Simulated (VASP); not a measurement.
**NaLiB2C2: single point with PBEsol**

The system is NaLiB2C2.

```
Na Li B C
1.0
     2.77235    0.00000    0.00000
    -1.38618    2.40093    0.00000
     0.00000    0.00000    7.62329
Na Li B C
1 1 2 2
Direct
  0.00000 0.00000 0.00000
  0.00000 0.00000 0.50000
  0.33333 0.66667 0.27377
  0.66667 0.33333 0.72623
  0.33333 0.66667 0.72652
  0.66667 0.33333 0.27348
```

The cell comes from a database or a generator and needn't be the stable form of this composition.

```json
{
 "Program": "VASP 6.6.1",
 "Task": "single point",
 "Functional": "PBEsol",
 "Potentials or basis": "VASP PAW PBE potentials, release 64 (Na_pv, Li_sv, B, C)",
 "Cutoff": "520 eV",
 "k mesh": "12 × 12 × 4",
 "Occupations": "gaussian, width 0.01 eV",
 "Spin": "no spin polarisation",
 "Dipole correction": "no",
 "Further INCAR settings": "ALGO = Fast; EDIFF = 1e-07; NBANDS = 21"
}
```

The largest force is 0.004 eV/Å. The band gap on the k mesh is 1.10 eV, indirect (least direct gap 1.49 eV).

Forces in eV/Å, atoms in the order of the input:
```
Na   0.000  0.000  0.000
Li   0.000  0.000  0.000
B    0.000  0.000  0.000
B    0.000  0.000  0.000
C    0.000  0.000 -0.004
C    0.000  0.000  0.004
```

Levels at points of the mesh, in eV from the valence-band top:
| k point | band 10 | band 11 | band 12 | band 13 | band 14 | band 15 |
| --- | --- | --- | --- | --- | --- | --- |
| (0.00, 0.00, 0.00) | -0.08 | 0.00 | 0.00 | 1.68 | 8.28 | 8.57 |
| (0.50, 0.00, 0.00) | -2.72 | -2.64 | -0.72 | 1.32 | 2.87 | 5.24 |
| (0.00, 0.00, 0.50) | -0.06 | -0.02 | -0.02 | 2.94 | 5.86 | 8.53 |
| (0.50, 0.00, 0.50) | -2.71 | -2.36 | -1.13 | 1.80 | 1.96 | 6.47 |

Wall time 3.9 min on 1 thread of Intel(R) Xeon(R) Platinum 8259CL CPU @ 2.50GHz (Skylake/Cascade Lake) (shared host), peak memory 0.22 GiB.

Caveat: the PAW data sets were made with another functional, which shifts forces and pressure a little. A k mesh can miss the band edges.
